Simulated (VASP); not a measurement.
# PbS in VASP: how settings move the PBE single point

Aim: see what changed inputs do to the PBE single point of PbS (rocksalt), under -2.0 % biaxial strain in the (111) plane, free along [111].

Program: VASP 6.6.1. PAW datasets, plane waves. The values are computed, spin-unpolarised, and not measurements.

### 1 The structure to begin with

The cell comes from an earlier relaxation with r2SCAN in another program, then strained, with the atoms relaxed again.

Space group R-3m (No. 166), trigonal; conventional cell a = 4.140 Å, c = 10.560 Å, 26.12 Å³ an atom. Around Pb lie 6 S at 2.97 Å; around S lie 6 Pb at 2.97 Å.

The structure in full:

```cif
data_structure
_symmetry_space_group_name_H-M 'P 1'
_symmetry_Int_Tables_number 1
_cell_length_a 4.2548
_cell_length_b 4.2548
_cell_length_c 4.2548
_cell_angle_alpha 58.224
_cell_angle_beta 58.224
_cell_angle_gamma 58.224
_cell_volume 52.25
loop_
_atom_site_label
_atom_site_type_symbol
_atom_site_fract_x
_atom_site_fract_y
_atom_site_fract_z
_atom_site_occupancy
Pb1 Pb 0.00000 0.00000 0.00000 1
S1 S 0.50000 0.50000 0.50000 1
```

### 2 Baseline

INCAR reads:

```
ENCUT = 520.000000
SIGMA = 0.020000
EDIFF = 1.00e-07
GGA = PE
PREC = Accurate
IBRION = -1
ISIF = 2
ISMEAR = -1
NBANDS = 17
NELM = 120
NSW = 0
LASPH = .TRUE.
LCHARG = .FALSE.
LWAVE = .FALSE.
LREAL = .FALSE.
```

KPOINTS reads:

```
KPOINTS created by Atomic Simulation Environment
0
Gamma
8 8 8
0 0 0
```

POSCAR reads:

```
Pb S
 1.0000000000000000
     0.0805752171000000    3.0080632397999998    3.0080632397999998
     3.0080632397999998    0.0805752171000000    3.0080632397999998
     3.0080632397999998    3.0080632397999998    0.0805752171000000
 Pb  S
   1   1
Cartesian
  0.0000000000000000  0.0000000000000000  0.0000000000000000
  3.0483508483499997  3.0483508483499997  3.0483508483499997
```

A file KPOINTS_OPT adds named points for the levels; it doesn't enter the self-consistent loop.

Potentials: the recommended PBE PAW datasets, 20 valence electrons.

Command:

```
$ mpirun -np 1 vasp_std
```

The closing lines of the self-consistent loop in OSZICAR:

```text
DAV:  11    -0.874987051818E+01   -0.84463E-05   -0.61100E-05  3059   0.846E-02    0.178E-02
DAV:  12    -0.874987132333E+01   -0.80515E-06   -0.40801E-06  2853   0.206E-02    0.300E-03
DAV:  13    -0.874987133156E+01   -0.82243E-08   -0.19912E-07  2794   0.407E-03
   1 F= -.87498713E+01 E0= -.87498451E+01  d E =-.524995E-04
```

It took 39 s on 1 MPI rank of Intel Xeon Platinum 8488C, shared host; peak memory 0.22 GiB.

It gives: energy (σ→0) -8.7498 eV, pressure 2.02 GPa, gap on the mesh 0.12 eV.

### 3 Try 1

INCAR: that of step 2 with these lines changed.

```diff
@@ -2,3 +2,2 @@
 SIGMA = 0.020000
-EDIFF = 1.00e-07
 GGA = PE
@@ -15 +14,2 @@
 LREAL = .FALSE.
+EDIFF = 1e-05
```

KPOINTS is that of step 2.

POSCAR is that of step 2.

Command:

```
$ mpirun -np 1 vasp_std
```

Printed to the terminal (iteration lines stand in OSZICAR):

```text
POSCAR found type information on POSCAR PbS
 POSCAR found :  2 types and       2 ions
 LDA part: xc-table for (Slater+PW92), standard interpolation
 POSCAR, INCAR and KPOINTS ok, starting setup
 FFT: planning ... GRIDC
 FFT: planning ... GRID_SOFT
 FFT: planning ... GRID
 WAVECAR not read
 entering main loop
```

OSZICAR:

```text
N       E                     dE             d eps       ncg     rms          rms(c)
DAV:   1     0.159257767291E+03    0.15926E+03   -0.97627E+03  2218   0.124E+03
DAV:   2     0.313605724666E+01   -0.15612E+03   -0.15059E+03  2345   0.315E+02
DAV:   3    -0.890889000187E+01   -0.12045E+02   -0.11952E+02  2844   0.929E+01
DAV:   4    -0.922550653930E+01   -0.31662E+00   -0.31626E+00  2864   0.162E+01
DAV:   5    -0.923710813677E+01   -0.11602E-01   -0.11601E-01  3287   0.302E+00    0.461E+00
DAV:   6    -0.874623370000E+01    0.49087E+00   -0.13972E+00  3450   0.802E+00    0.325E+00
DAV:   7    -0.874659563146E+01   -0.36193E-03   -0.14342E-01  2630   0.189E+00    0.187E+00
DAV:   8    -0.875017167327E+01   -0.35760E-02   -0.16414E-02  2554   0.137E+00    0.257E-01
DAV:   9    -0.874968248704E+01    0.48919E-03   -0.34528E-03  3526   0.511E-01    0.848E-02
DAV:  10    -0.874986207186E+01   -0.17958E-03   -0.37146E-04  2479   0.114E-01    0.559E-02
DAV:  11    -0.874987051791E+01   -0.84461E-05   -0.61097E-05  3043   0.846E-02
   1 F= -.87498705E+01 E0= -.87498442E+01  d E =-.527274E-04
```

OUTCAR, selected sections:

```text
k-points           NKPTS =     65   k-points in BZ     NKDIM =     65   number of bands    NBANDS=     17

   NELECT =      20.0000    total number of electrons

   dimension x,y,z NGX =    32 NGY =   32 NGZ =   32
   dimension x,y,z NGXF=    64 NGYF=   64 NGZF=   64

  energy-cutoff  :      520.00
  volume of cell :       52.25
      direct lattice vectors                 reciprocal lattice vectors
     0.080575217  3.008063240  3.008063240    -0.173052151  0.168537633  0.168537633
     3.008063240  0.080575217  3.008063240     0.168537633 -0.173052151  0.168537633
     3.008063240  3.008063240  0.080575217     0.168537633  0.168537633 -0.173052151

 k-points in reciprocal lattice and weights: KPOINTS created by Atomic Simulation Env
   0.00000000  0.00000000  0.00000000       0.002
   0.12500000  0.00000000  0.00000000       0.012
   0.25000000  0.00000000  0.00000000       0.012
   0.37500000  0.00000000  0.00000000       0.012
   0.50000000  0.00000000  0.00000000       0.006
   0.12500000  0.12500000  0.00000000       0.012
   0.25000000  0.12500000  0.00000000       0.023
   0.37500000  0.12500000  0.00000000       0.023
[... 57 more k-points ...]

 E-fermi :   6.0005

 k-point     1 :       0.0000    0.0000    0.0000
  band No.  band energies     occupation
      1     -11.0322      2.00000
      2     -11.0322      2.00000
      3     -11.0234      2.00000
      4     -11.0049      2.00000
      5     -11.0049      2.00000
      6      -7.7775      2.00000
      7      -0.2531      2.00000
      8       3.4358      2.00000
      9       3.7441      2.00000
     10       3.7441      2.00000
     11      11.0079      0.00000
     12      11.0079      0.00000
     13      11.0268      0.00000
     14      12.2120      0.00000
     15      12.7184      0.00000
     16      12.7184      0.00000
     17      14.4950      0.00000

 k-point     2 :       0.1250    0.0000    0.0000
  band No.  band energies     occupation
      1     -11.0332      2.00000
      2     -11.0247      2.00000
      3     -11.0196      2.00000
      4     -11.0090      2.00000
      5     -11.0056      2.00000
      6      -7.6426      2.00000
      7      -0.6838      2.00000
      8       3.5130      2.00000
      9       3.7755      2.00000
     10       4.0265      2.00000
     11       9.7678      0.00000
     12      10.2133      0.00000
     13      10.2285      0.00000
     14      12.5075      0.00000
     15      12.6436      0.00000
     16      13.1057      0.00000
     17      15.7196      0.00000

[... the tables of k-points 3 to 65 left out ...]

  Total        0.6692901      0.6692901      0.6692901     -0.1823383     -0.1823383     -0.1823383
  in kB       20.5229505     20.5229505     20.5229505     -5.5911776     -5.5911776     -5.5911776
  external PRESSURE =      20.5229505 kB  Pullay stress =       0.0000000 kB

 POSITION                                       TOTAL-FORCE (eV/Angst)
 -----------------------------------------------------------------------------------
      0.00000      0.00000      0.00000         0.000000     -0.000000      0.000000
      3.04835      3.04835      3.04835        -0.000000      0.000000     -0.000000
 -----------------------------------------------------------------------------------
    total drift:                                0.000000     -0.000000     -0.000000

  FREE ENERGIE OF THE ION-ELECTRON SYSTEM (eV)
  ---------------------------------------------------
  free  energy   TOTEN  =        -8.7498705179 eV

  energy  without entropy=       -8.7498177905  energy(sigma->0) =       -8.74984415
```

It took 32 s on 1 MPI rank of Intel Xeon Platinum 8488C, shared host; peak memory 0.2 GiB.

Changed: EDIFF = 1e-05. The run ends normally. Against the reference the energy moves by less than 0.1 meV/atom.

### 4 Try 2

INCAR reads:

```
ENCUT = 520.000000
SIGMA = 0.020000
EDIFF = 1.00e-07
PREC = Accurate
IBRION = -1
ISIF = 2
ISMEAR = -1
NBANDS = 17
NSW = 0
LASPH = .TRUE.
LCHARG = .FALSE.
LWAVE = .FALSE.
LREAL = .FALSE.
METAGGA = MS2
NELM = 90
```

KPOINTS is that of step 2.

POSCAR is that of step 2.

Command:

```
$ mpirun -np 1 vasp_std
```

Printed to the terminal (iteration lines stand in OSZICAR):

```text
POSCAR found type information on POSCAR PbS
 POSCAR found :  2 types and       2 ions
 -----------------------------------------------------------------------------
|                                                                             |
|                                                                             |
|     You enforced a specific xc type in the INCAR file but a different       |
|     I HOPE YOU KNOW WHAT YOU ARE DOING!                                     |
|                                                                             |
 -----------------------------------------------------------------------------

 LDA part: xc-table for (None), standard interpolation
 POSCAR, INCAR and KPOINTS ok, starting setup
 FFT: planning ... GRIDC
 FFT: planning ... GRID_SOFT
 FFT: planning ... GRID
 WAVECAR not read
 entering main loop
```

OSZICAR:

```text
N       E                     dE             d eps       ncg     rms          rms(c)
DAV:   1     0.152960992288E+03    0.15296E+03   -0.88582E+03  2226   0.113E+03
DAV:   2     0.234571126913E+01   -0.15062E+03   -0.14483E+03  2320   0.291E+02
DAV:   3    -0.819497129907E+01   -0.10541E+02   -0.10418E+02  2838   0.851E+01
DAV:   4    -0.843588747165E+01   -0.24092E+00   -0.24059E+00  2843   0.132E+01
DAV:   5    -0.844371897743E+01   -0.78315E-02   -0.78309E-02  3320   0.236E+00    0.723E+00
DAV:   6     0.630953801499E+01    0.14753E+02   -0.25957E+01  2794   0.103E+02    0.353E+00
DAV:   7     0.644184716213E+01    0.13231E+00   -0.68695E-01  2950   0.111E+01    0.305E+00
DAV:   8     0.647229365203E+01    0.30446E-01   -0.17535E-01  2966   0.614E+00    0.142E+00
DAV:   9     0.646515885974E+01   -0.71348E-02   -0.37533E-02  2789   0.264E+00    0.301E-01
DAV:  10     0.646596150839E+01    0.80265E-03   -0.85655E-03  2936   0.137E+00    0.569E-02
DAV:  11     0.646593612782E+01   -0.25381E-04   -0.44920E-04  3075   0.353E-01    0.879E-02
DAV:  12     0.646588803571E+01   -0.48092E-04   -0.25678E-05  3079   0.475E-02    0.111E-02
DAV:  13     0.646589795620E+01    0.99205E-05   -0.55340E-06  3135   0.151E-02    0.131E-02
DAV:  14     0.646589841453E+01    0.45833E-06   -0.17803E-06  2751   0.207E-02    0.317E-03
DAV:  15     0.646589643071E+01   -0.19838E-05   -0.77777E-07  2670   0.158E-02    0.251E-04
DAV:  16     0.646589597770E+01   -0.45301E-06   -0.32058E-08  1429   0.166E-03    0.608E-04
DAV:  17     0.646589599320E+01    0.15506E-07   -0.55144E-09  1332   0.876E-04
   1 F= 0.64658960E+01 E0= 0.64659035E+01  d E =-.150283E-04
```

Parts of OUTCAR:

```text
k-points           NKPTS =     65   k-points in BZ     NKDIM =     65   number of bands    NBANDS=     17

   NELECT =      20.0000    total number of electrons

   dimension x,y,z NGX =    32 NGY =   32 NGZ =   32
   dimension x,y,z NGXF=    64 NGYF=   64 NGZF=   64

  energy-cutoff  :      520.00
  volume of cell :       52.25
      direct lattice vectors                 reciprocal lattice vectors
     0.080575217  3.008063240  3.008063240    -0.173052151  0.168537633  0.168537633
     3.008063240  0.080575217  3.008063240     0.168537633 -0.173052151  0.168537633
     3.008063240  3.008063240  0.080575217     0.168537633  0.168537633 -0.173052151

 k-points in reciprocal lattice and weights: KPOINTS created by Atomic Simulation Env
   0.00000000  0.00000000  0.00000000       0.002
   0.12500000  0.00000000  0.00000000       0.012
   0.25000000  0.00000000  0.00000000       0.012
   0.37500000  0.00000000  0.00000000       0.012
   0.50000000  0.00000000  0.00000000       0.006
   0.12500000  0.12500000  0.00000000       0.012
   0.25000000  0.12500000  0.00000000       0.023
   0.37500000  0.12500000  0.00000000       0.023
[... 57 more k-points ...]

 E-fermi :   5.9143

 k-point     1 :       0.0000    0.0000    0.0000
  band No.  band energies     occupation
      1     -11.2975      2.00000
      2     -11.2975      2.00000
      3     -11.2840      2.00000
      4     -11.2781      2.00000
      5     -11.2781      2.00000
      6      -8.5379      2.00000
      7      -0.3914      2.00000
      8       3.1679      2.00000
      9       3.4719      2.00000
     10       3.4719      2.00000
     11      10.9768      0.00000
     12      10.9768      0.00000
     13      11.0029      0.00000
     14      12.2716      0.00000
     15      12.7941      0.00000
     16      12.7941      0.00000
     17      14.4396      0.00000

 k-point     2 :       0.1250    0.0000    0.0000
  band No.  band energies     occupation
      1     -11.3004      2.00000
      2     -11.2919      2.00000
      3     -11.2820      2.00000
      4     -11.2806      2.00000
      5     -11.2756      2.00000
      6      -8.4106      2.00000
      7      -0.8493      2.00000
      8       3.2450      2.00000
      9       3.5023      2.00000
     10       3.7911      2.00000
     11       9.7443      0.00000
     12      10.1960      0.00000
     13      10.2028      0.00000
     14      12.5251      0.00000
     15      12.7109      0.00000
     16      13.1961      0.00000
     17      15.7699      0.00000

[... the tables of k-points 3 to 65 left out ...]

  Total        0.1017600      0.1017600      0.1017600     -0.1810183     -0.1810183     -0.1810183
  in kB        3.1203443      3.1203443      3.1203443     -5.5507020     -5.5507020     -5.5507020
  external PRESSURE =       3.1203443 kB  Pullay stress =       0.0000000 kB

 POSITION                                       TOTAL-FORCE (eV/Angst)
 -----------------------------------------------------------------------------------
      0.00000      0.00000      0.00000         0.000000     -0.000000      0.000000
      3.04835      3.04835      3.04835        -0.000000      0.000000     -0.000000
 -----------------------------------------------------------------------------------
    total drift:                                0.000000     -0.000000     -0.000000

  FREE ENERGIE OF THE ION-ELECTRON SYSTEM (eV)
  ---------------------------------------------------
  free  energy   TOTEN  =         6.4658959932 eV

  energy  without entropy=        6.4659110215  energy(sigma->0) =        6.46590351
```

Wall time 2.2 min (1 MPI rank of Intel Xeon Platinum 8488C, shared host); peak memory 0.21 GiB.

Changed: METAGGA = MS2, NELM = 90. The run ends normally. Its total energy is on another scale than the reference's; the pressure goes from 2.0 to 0.3 GPa, the gap on the mesh goes from 0.12 to 0.18 eV. The functional is now MS2, on datasets made with PBE.

### 5 Try 3

INCAR reads:

```
ENCUT = 520.000000
EDIFF = 1.00e-07
GGA = PE
PREC = Accurate
IBRION = -1
ISIF = 2
NBANDS = 17
NSW = 0
LASPH = .TRUE.
LCHARG = .FALSE.
LWAVE = .FALSE.
LREAL = Auto
ISMEAR = -5
SIGMA = 0.5
NELM = 99
```

KPOINTS is that of step 2.

POSCAR is that of step 2.

Command:

```
$ mpirun -np 1 vasp_std
```

Printed to the terminal (iteration lines stand in OSZICAR):

```text
POSCAR found type information on POSCAR PbS
 POSCAR found :  2 types and       2 ions
 -----------------------------------------------------------------------------
|                                                                             |
|                                                                             |
|     You have a (more or less) 'small supercell' and for smaller cells       |
|     it is recommended to use the reciprocal-space projection scheme!        |
|     The real-space optimization is not efficient for small cells and it     |
|     is also less accurate ...                                               |
|     Therefore, set LREAL=.FALSE. in the INCAR file.                         |
|                                                                             |
 -----------------------------------------------------------------------------

 LDA part: xc-table for (Slater+PW92), standard interpolation
 POSCAR, INCAR and KPOINTS ok, starting setup
 FFT: planning ... GRIDC
 FFT: planning ... GRID_SOFT
 FFT: planning ... GRID
 WAVECAR not read
 entering main loop
```

OSZICAR:

```text
N       E                     dE             d eps       ncg     rms          rms(c)
DAV:   1     0.159304092766E+03    0.15930E+03   -0.97627E+03  2218   0.124E+03
DAV:   2     0.313611821978E+01   -0.15617E+03   -0.15124E+03  2345   0.315E+02
DAV:   3    -0.890957311689E+01   -0.12046E+02   -0.11961E+02  2844   0.929E+01
DAV:   4    -0.922618913795E+01   -0.31662E+00   -0.31626E+00  2864   0.162E+01
DAV:   5    -0.923779046774E+01   -0.11601E-01   -0.11600E-01  3287   0.302E+00    0.461E+00
DAV:   6    -0.874690357238E+01    0.49089E+00   -0.13972E+00  3450   0.802E+00    0.325E+00
DAV:   7    -0.874724244674E+01   -0.33887E-03   -0.14350E-01  2630   0.189E+00    0.186E+00
DAV:   8    -0.875080477773E+01   -0.35623E-02   -0.16210E-02  2554   0.137E+00    0.250E-01
DAV:   9    -0.875034818817E+01    0.45659E-03   -0.32756E-03  3526   0.502E-01    0.854E-02
DAV:  10    -0.875052784969E+01   -0.17966E-03   -0.36153E-04  2471   0.115E-01    0.560E-02
DAV:  11    -0.875053565499E+01   -0.78053E-05   -0.65192E-05  3043   0.875E-02    0.188E-02
DAV:  12    -0.875053654170E+01   -0.88671E-06   -0.42009E-06  2836   0.196E-02    0.255E-03
DAV:  13    -0.875053656115E+01   -0.19449E-07   -0.15974E-07  2618   0.388E-03
   1 F= -.87505366E+01 E0= -.87505366E+01  d E =0.000000E+00
```

Parts of OUTCAR:

```text
k-points           NKPTS =     65   k-points in BZ     NKDIM =     65   number of bands    NBANDS=     17

   NELECT =      20.0000    total number of electrons

   dimension x,y,z NGX =    32 NGY =   32 NGZ =   32
   dimension x,y,z NGXF=    64 NGYF=   64 NGZF=   64

  energy-cutoff  :      520.00
  volume of cell :       52.25
      direct lattice vectors                 reciprocal lattice vectors
     0.080575217  3.008063240  3.008063240    -0.173052151  0.168537633  0.168537633
     3.008063240  0.080575217  3.008063240     0.168537633 -0.173052151  0.168537633
     3.008063240  3.008063240  0.080575217     0.168537633  0.168537633 -0.173052151

 k-points in reciprocal lattice and weights: KPOINTS created by Atomic Simulation Env
   0.00000000  0.00000000  0.00000000       0.002
   0.12500000  0.00000000  0.00000000       0.012
   0.25000000  0.00000000  0.00000000       0.012
   0.37500000  0.00000000  0.00000000       0.012
   0.50000000  0.00000000  0.00000000       0.006
   0.12500000  0.12500000  0.00000000       0.012
   0.25000000  0.12500000  0.00000000       0.023
   0.37500000  0.12500000  0.00000000       0.023
[... 57 more k-points ...]

 E-fermi :   6.0370

 k-point     1 :       0.0000    0.0000    0.0000
  band No.  band energies     occupation
      1     -11.0303      2.00000
      2     -11.0303      2.00000
      3     -11.0215      2.00000
      4     -11.0030      2.00000
      5     -11.0030      2.00000
      6      -7.7776      2.00000
      7      -0.2529      2.00000
      8       3.4359      2.00000
      9       3.7442      2.00000
     10       3.7442      2.00000
     11      11.0082      0.00000
     12      11.0082      0.00000
     13      11.0273      0.00000
     14      12.2122      0.00000
     15      12.7185      0.00000
     16      12.7185      0.00000
     17      14.4963      0.00000

 k-point     2 :       0.1250    0.0000    0.0000
  band No.  band energies     occupation
      1     -11.0314      2.00000
      2     -11.0228      2.00000
      3     -11.0177      2.00000
      4     -11.0072      2.00000
      5     -11.0038      2.00000
      6      -7.6426      2.00000
      7      -0.6835      2.00000
      8       3.5132      2.00000
      9       3.7756      2.00000
     10       4.0266      2.00000
     11       9.7683      0.00000
     12      10.2137      0.00000
     13      10.2288      0.00000
     14      12.5082      0.00000
     15      12.6439      0.00000
     16      13.1059      0.00000
     17      15.7200      0.00000

[... the tables of k-points 3 to 65 left out ...]

  Total        0.6766741      0.6766741      0.6766741     -0.1822041     -0.1822041     -0.1822041
  in kB       20.7493700     20.7493700     20.7493700     -5.5870636     -5.5870636     -5.5870636
  external PRESSURE =      20.7493700 kB  Pullay stress =       0.0000000 kB

 POSITION                                       TOTAL-FORCE (eV/Angst)
 -----------------------------------------------------------------------------------
      0.00000      0.00000      0.00000        -0.000000     -0.000000     -0.000000
      3.04835      3.04835      3.04835         0.000000      0.000000      0.000000
 -----------------------------------------------------------------------------------
    total drift:                                0.000000     -0.000000     -0.000000

  FREE ENERGIE OF THE ION-ELECTRON SYSTEM (eV)
  ---------------------------------------------------
  free  energy   TOTEN  =        -8.7505365611 eV

  energy  without entropy=       -8.7505365611  energy(sigma->0) =       -8.75053656
```

Run time: 55 s. Hardware: 1 MPI rank of Intel Xeon Platinum 8488C, shared host; peak memory 0.18 GiB.

Changed: LREAL = Auto, ISMEAR = -5, SIGMA = 0.5, NELM = 99. The run ends normally. Against the reference the energy moves by -0.3 meV/atom.

### 6 All runs together

| run | changed | ending | energy change (meV/atom) | pressure (GPa) | gap on the mesh (eV; negative: overlap) | electronic steps | time | usable |
| --- | --- | --- | --- | --- | --- | --- | --- | --- |
| ref. | – | converged | 0 | 2.0 | 0.12 | 13 | 39 s | yes |
| 1 | EDIFF = 1e-05 | converged | 0.0 | 2.1 | 0.12 | 11 | 32 s | yes |
| 2 | METAGGA = MS2, NELM = 90 | converged | – | 0.3 | 0.18 | 17 | 2.2 min | yes |
| 3 | LREAL = Auto, ISMEAR = -5, SIGMA = 0.5, NELM = 99 | converged | -0.3 | 2.1 | 0.12 | 13 | 55 s | yes |

Of 3 altered inputs, 3 gave usable results. Among the usable ones with comparable energies, «LREAL = Auto, ISMEAR = -5, SIGMA = 0.5, NELM = 99» moves the energy most, by -0.3 meV/atom.

Spin-orbit coupling is left out, though the cell holds Pb; it can move the gap.
